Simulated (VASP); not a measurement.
A cell of Re (hcp) near equilibrium:

```
Re
1.0
    1.38613    -2.40084     0.00000
    1.38613     2.40084     0.00000
    0.00000     0.00000     4.48563
Re
2
Cartesian
  1.38613   0.80028   1.12141
  1.38613  -0.80028   3.36422
```

All values below come from PBE GGA, VASP's PBE PAW potentials (set 64) (plane waves; VASP).

```tsv
run	ΔE (meV/atom)	σxx	σyy	σzz	largest shear component, with its sign (GPa)	largest force (eV/Å)
as it is	0.0	0.09	0.09	0.07	0.00	0.000
after one change	45.2	0.80	3.14	0.22	3.56	0.850
```
Stress is in GPa, positive when the cell is compressed.

Question: Name the change that produced these shifts.
A) atom 1 (Re) moved by 0.200 Å along x
B) uniaxial strain of +2.0 % along x
C) isotropic strain of -2.0 %
D) atom 1 (Re) moved by 0.075 Å along x

Answer: A, atom 1 (Re) moved by 0.200 Å along x

The crystal is elemental Re in the hcp structure.
